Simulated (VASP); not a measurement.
Given:

```yaml
crystal:
  lattice:
    - [3.76898, 0.00000, 0.00000]
    - [0.00000, 3.76898, 0.00000]
    - [0.00000, 0.00000, 3.76898]
  atoms:
    - { symbol: Tl, position: [0.00000, 0.00000, 0.00000] }
    - { symbol: Cl, position: [0.50000, 0.50000, 0.50000] }
```

Calculation: PBE GGA with D4 dispersion, VASP's PBE PAW potentials (set 64) (plane waves; VASP). Settings: 520 eV cut-off, 7×7×7 Γ-centred mesh, Gaussian smearing of 0.050 eV, potentials Tl_d Cl.

**Question.** Give the stress tensor in GPa (positive for a compressed cell).

**Answer.** 
```
2.84  0.00  0.00
0.00  2.84  0.00
0.00  0.00  2.84
```
The pressure is its mean diagonal, 2.84 GPa.

The compound is TlCl in the CsCl type structure. This cell is one point of a volume scan, at 0.94 of the reference volume.
